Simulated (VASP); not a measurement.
A convergence study with VASP on MnPt₃ (space group Pm-3m): one setting is varied, all else stays as given below, so the limit is that of these other settings.

```xyz
4
Lattice="3.9575 0.0000 0.0000 0.0000 3.9575 0.0000 0.0000 0.0000 3.9575" Properties=species:S:1:pos:R:3 pbc="T T T"
Mn     0.0000     0.0000     0.0000
Pt     0.0000     1.9787     1.9787
Pt     1.9787     0.0000     1.9787
Pt     1.9787     1.9787     0.0000
```

All values below come from PBEsol GGA, VASP's PBE PAW potentials (set 64) (plane waves; VASP 6.6.1). The tightest run used: 550 eV cut-off, 17×17×17 Γ-centred mesh, first-order Methfessel-Paxton smearing of 0.10 eV, potentials Mn_pv Pt.

Other spin orders were not tried in this run.

| setting | E (eV/atom) | pressure (GPa) | moment (μB) | irreducible k-points |
|---|---|---|---|---|
| 1×1×1 mesh | -4.6431 | 41.72 | 11.007 | 1 |
| 2×2×2 mesh | -7.8676 | -15.69 | 4.259 | 4 |
| 3×3×3 mesh | -8.0086 | -14.76 | 4.419 | 4 |
| 4×4×4 mesh | -7.9058 | -12.76 | 4.930 | 10 |
| 5×5×5 mesh | -7.9004 | -13.06 | 4.457 | 10 |
| 6×6×6 mesh | -7.9102 | -13.68 | 4.129 | 20 |
| 7×7×7 mesh | -7.9225 | -13.94 | 4.277 | 20 |
| 8×8×8 mesh | -7.9208 | -14.13 | 4.186 | 35 |

Question: These are the cheaper rows. Estimate the results at 17×17×17 mesh, and how far the last row shown lies from them.

Answer: 
```csv
quantity,tightest run,last row shown is off by
E (eV/atom),-7.9181,-0.0026
pressure (GPa),-13.90,-0.23
moment (μB),4.242,-0.056
```

VASP warned of too few bands at 1×1×1 mesh; 2×2×2 mesh; 6×6×6 mesh; 8×8×8 mesh; 10×10×10 mesh; 12×12×12 mesh; 14×14×14 mesh; 16×16×16 mesh.

Left out are rungs that failed or repeat a setting and relaxations that didn't move; long series are thinned to 24 rows.

The structure comes from a computed database's MnPt3 entry (Pm-3m); how it stands against other phases isn't given here. The cell was not relaxed at this level. VASP warned that the highest band is occupied, so more bands are needed.
